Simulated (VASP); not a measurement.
OSZICAR of a VASP run on GaSe (space group R3m):

OSZICAR:
```
       N       E                     dE             d eps       ncg     rms          rms(c)
DAV:   1     0.250541821291E+03    0.25054E+03   -0.15963E+04  1479   0.195E+03
DAV:   2     0.125000954066E+02   -0.23804E+03   -0.23449E+03  1640   0.434E+02
DAV:   3    -0.160536753484E+02   -0.28554E+02   -0.28256E+02  1836   0.126E+02
DAV:   4    -0.169043665943E+02   -0.85069E+00   -0.84984E+00  1812   0.244E+01
DAV:   5    -0.169186115408E+02   -0.14245E-01   -0.14236E-01  1865   0.282E+00    0.527E+00
DAV:   6    -0.166665997957E+02    0.25201E+00   -0.45703E-01  2150   0.144E+01    0.320E+00
DAV:   7    -0.166083785712E+02    0.58221E-01   -0.25393E-01  1771   0.400E+00    0.639E-01
DAV:   8    -0.166091941041E+02   -0.81553E-03   -0.33717E-02  1764   0.226E+00    0.297E-01
DAV:   9    -0.166094707215E+02   -0.27662E-03   -0.30785E-03  1793   0.608E-01    0.724E-02
DAV:  10    -0.166094598817E+02    0.10840E-04   -0.71282E-04  1793   0.223E-01    0.302E-02
DAV:  11    -0.166095141265E+02   -0.54245E-04   -0.12388E-04  1774   0.164E-01    0.171E-02
DAV:  12    -0.166095240262E+02   -0.98997E-05   -0.18107E-05  1745   0.139E-01    0.119E-02
DAV:  13    -0.166095259883E+02   -0.19621E-05   -0.49424E-06  1750   0.507E-02    0.444E-03
DAV:  14    -0.166095263831E+02   -0.39482E-06   -0.18152E-06  1344   0.237E-02
   1 F= -.16609526E+02 E0= -.16609526E+02  d E =-.166095E+02
       N       E                     dE             d eps       ncg     rms          rms(c)
DAV:   1    -0.166100292562E+02   -0.50327E-03   -0.54696E-02  1732   0.199E+00    0.143E-01
DAV:   2    -0.166099746457E+02    0.54610E-04   -0.36949E-03  2089   0.664E-01    0.584E-02
DAV:   3    -0.166099078806E+02    0.66765E-04   -0.29887E-04  1938   0.142E-01    0.295E-02
DAV:   4    -0.166098858971E+02    0.21983E-04   -0.38480E-05  1980   0.101E-01    0.684E-03
DAV:   5    -0.166098845599E+02    0.13372E-05   -0.62392E-06  1724   0.778E-02    0.252E-03
DAV:   6    -0.166098845692E+02   -0.92723E-08   -0.18294E-06  1203   0.353E-02
   2 F= -.16609885E+02 E0= -.16609885E+02  d E =-.358186E-03
       N       E                     dE             d eps       ncg     rms          rms(c)
DAV:   1    -0.166098845206E+02    0.39325E-07   -0.69310E-06  1633   0.270E-02    0.142E-03
DAV:   2    -0.166098845433E+02   -0.22783E-07   -0.59959E-07   869   0.183E-02
   3 F= -.16609885E+02 E0= -.16609885E+02  d E =-.358160E-03
       N       E                     dE             d eps       ncg     rms          rms(c)
DAV:   1    -0.166117968145E+02   -0.19123E-02   -0.35558E-02  1884   0.269E+00    0.246E-01
DAV:   2    -0.166104966861E+02    0.13001E-02   -0.40016E-03  2103   0.116E+00    0.115E-01
DAV:   3    -0.166101222557E+02    0.37443E-03   -0.70556E-04  2171   0.412E-01    0.273E-02
DAV:   4    -0.166100971679E+02    0.25088E-04   -0.13799E-04  1731   0.134E-01    0.111E-02
DAV:   5    -0.166100952011E+02    0.19668E-05   -0.82620E-06  1915   0.640E-02    0.430E-03
DAV:   6    -0.166100950250E+02    0.17608E-06   -0.18875E-06  1098   0.456E-02
   4 F= -.16610095E+02 E0= -.16610095E+02  d E =-.210482E-03
       N       E                     dE             d eps       ncg     rms          rms(c)
DAV:   1    -0.166102593314E+02   -0.16413E-03   -0.28984E-03  1883   0.771E-01    0.699E-02
DAV:   2    -0.166101540950E+02    0.10524E-03   -0.32509E-04  2103   0.329E-01    0.327E-02
DAV:   3    -0.166101239317E+02    0.30163E-04   -0.57694E-05  2163   0.121E-01    0.776E-03
DAV:   4    -0.166101220593E+02    0.18725E-05   -0.11203E-05  1612   0.463E-02    0.313E-03
DAV:   5    -0.166101219326E+02    0.12669E-06   -0.11401E-06   904   0.332E-02
   5 F= -.16610122E+02 E0= -.16610122E+02  d E =-.237389E-03
       N       E                     dE             d eps       ncg     rms          rms(c)
DAV:   1    -0.166106813571E+02   -0.55930E-03   -0.11510E-02  1883   0.154E+00    0.140E-01
DAV:   2    -0.166102614781E+02    0.41988E-03   -0.12921E-03  2103   0.658E-01    0.654E-02
DAV:   3    -0.166101404503E+02    0.12103E-03   -0.22959E-04  2163   0.235E-01    0.155E-02
DAV:   4    -0.166101325016E+02    0.79486E-05   -0.44700E-05  1717   0.781E-02    0.633E-03
DAV:   5    -0.166101319093E+02    0.59230E-06   -0.29078E-06  1581   0.378E-02
   6 F= -.16610132E+02 E0= -.16610132E+02  d E =-.247366E-03
       N       E                     dE             d eps       ncg     rms          rms(c)
DAV:   1    -0.166104382431E+02   -0.30574E-03   -0.64137E-03  1883   0.115E+00    0.104E-01
DAV:   2    -0.166102034948E+02    0.23475E-03   -0.72656E-04  2103   0.488E-01    0.488E-02
DAV:   3    -0.166101352191E+02    0.68276E-04   -0.13028E-04  2155   0.179E-01    0.114E-02
DAV:   4    -0.166101303382E+02    0.48809E-05   -0.24165E-05  1710   0.659E-02    0.463E-03
DAV:   5    -0.166101298922E+02    0.44604E-06   -0.22582E-06  1058   0.425E-02
   7 F= -.16610130E+02 E0= -.16610130E+02  d E =-.245349E-03
       N       E                     dE             d eps       ncg     rms          rms(c)
DAV:   1    -0.166102115001E+02   -0.81162E-04   -0.16030E-03  1884   0.574E-01    0.521E-02
DAV:   2    -0.166101528510E+02    0.58649E-04   -0.18126E-04  2103   0.247E-01    0.244E-02
DAV:   3    -0.166101360570E+02    0.16794E-04   -0.32671E-05  2131   0.957E-02    0.572E-03
DAV:   4    -0.166101350423E+02    0.10147E-05   -0.60072E-06  1524   0.466E-02    0.225E-03
DAV:   5    -0.166101349879E+02    0.54382E-07   -0.95114E-07   835   0.280E-02
   8 F= -.16610135E+02 E0= -.16610135E+02  d E =-.250445E-03
       N       E                     dE             d eps       ncg     rms          rms(c)
DAV:   1    -0.166102069822E+02   -0.71940E-04   -0.17639E-02  1479   0.912E-01    0.496E-02
DAV:   2    -0.166102528035E+02   -0.45821E-04   -0.90457E-04  1757   0.249E-01    0.222E-02
DAV:   3    -0.166102435283E+02    0.92751E-05   -0.41459E-05  2050   0.656E-02    0.130E-02
DAV:   4    -0.166102405292E+02    0.29991E-05   -0.96311E-06  1790   0.405E-02    0.378E-03
DAV:   5    -0.166102404954E+02    0.33850E-07   -0.18564E-06  1061   0.355E-02
   9 F= -.16610240E+02 E0= -.16610240E+02  d E =-.105507E-03
```

Question: Which electronic solver shows in the log?

Answer: It is blocked Davidson (ALGO = Normal, or the opening steps of other solvers). The INCAR had ALGO = Normal.

Question: Can the final energy be trusted as converged?

Answer: The calculation finished and met its thresholds. It stopped with EDIFF = 1E-6, NELM = 100, NSW = 60 and EDIFFG = -0.02 after 9 ionic steps (PBEsol GGA, plane waves, VASP's PBE PAW potentials (set 64)). Without a dispersion term in the relaxation, distances and binding between the weakly bound layers, chains or molecules are unreliable, and so is what depends on them.

The structure comes from a computed database's GaSe entry (R3m); how it stands against other phases isn't given here. This run relaxes it. Symmetry was kept, so distortions that lower it aren't found. The start is the result of an earlier pass.
